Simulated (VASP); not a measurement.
OSZICAR of a VASP run on NbC:

File OSZICAR:
```
       N       E                     dE             d eps       ncg     rms          rms(c)
DAV:   1    -0.162598098551E+03   -0.16260E+03   -0.55018E-04  3060   0.765E-02    0.374E-02
DAV:   2    -0.162601768214E+03   -0.36697E-02   -0.28448E-02  4212   0.579E-01    0.246E-01
DAV:   3    -0.162597987217E+03    0.37810E-02   -0.21309E-02  4203   0.473E-01    0.657E-03
DAV:   4    -0.162598003924E+03   -0.16706E-04   -0.14932E-04  3011   0.285E-02    0.228E-03
DAV:   5    -0.162598005272E+03   -0.13486E-05   -0.11493E-05  2779   0.118E-02    0.150E-03
DAV:   6    -0.162598005314E+03   -0.42230E-07   -0.10856E-06  1979   0.465E-03
   1 F= -.16259801E+03 E0= -.16259830E+03  d E =0.897331E-03
```

Q: Which electronic solver shows in the log?

A: It is blocked Davidson (ALGO = Normal, or the opening steps of other solvers). The INCAR had ALGO = Normal.

Q: Can the final energy be trusted as converged?

A: Self-consistency was reached. It stopped with EDIFF = 1E-6, NELM = 100 (PBE GGA, plane waves, VASP's PBE PAW potentials (set 64)).

The cell is a thin slab with vacuum, built from NbC (rock salt): (100) face.
